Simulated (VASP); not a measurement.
A convergence study with VASP on Sc (hcp): one setting is varied, all else stays as given below, so the limit is that of these other settings. Each run relaxes cell and ions; the cell shown is the tightest run's result. The basis is that of the starting cell, so low cut-offs carry a Pulay error.

```yaml
crystal:
  lattice:
    - [1.66273, -2.87994, 0.00000]
    - [1.66273, 2.87994, 0.00000]
    - [0.00000, 0.00000, 5.14218]
  atoms:
    - { symbol: Sc, position: [0.33333, 0.66667, 0.25000] }
    - { symbol: Sc, position: [0.66667, 0.33333, 0.75000] }
```

Level of theory: PBE GGA, VASP's PBE PAW potentials (set 64) (plane waves; VASP 6.6.1). The tightest run used: 700 eV cut-off, 10×10×6 Γ-centred mesh, first-order Methfessel-Paxton smearing of 0.10 eV, potentials Sc_sv.

The reference is ENCUT = 700, which took about 3 core-minutes. Costs are core time on shared hosts, one run each; read them as rough ratios.

Q: Of the settings ENCUT = 200; ENCUT = 250; ENCUT = 300; ENCUT = 350; ENCUT = 400; ENCUT = 450; ENCUT = 500; ENCUT = 550; ENCUT = 600; ENCUT = 650; ENCUT = 700, which is the lowest that keeps the difference from the reference in relaxed volume (Å³/atom) within 0.1 from there on, and what does it cost?

A: ENCUT = 400; its cost over the reference is about 1/3.
| setting | size of the difference in relaxed volume (Å³/atom; the volume is below the reference up to ENCUT = 550, above it at 600 and 650) | cost over the reference |
|---|---|---|
| ENCUT = 200 | 1.853 | about 1/5 |
| ENCUT = 250 | 0.161 | about 1/5 |
| ENCUT = 300 | 0.231 | about 1/4 |
| ENCUT = 350 | 0.148 | about 1/3 |
| ENCUT = 400 | 0.040 | about 1/3 |
| ENCUT = 450 | 0.021 | about 1/3 |
| ENCUT = 500 | 0.020 | about 1/2 |
| ENCUT = 550 | 0.015 | within a factor of 2 |
| ENCUT = 600 | 0.003 | within a factor of 2 |
| ENCUT = 650 | 0.004 | within a factor of 2 |
| ENCUT = 700 | 0.000 | reference |

Left out are rungs that failed or repeat a setting and relaxations that didn't move; long series are thinned to 24 rows.

The compound is Sc in the hcp structure.
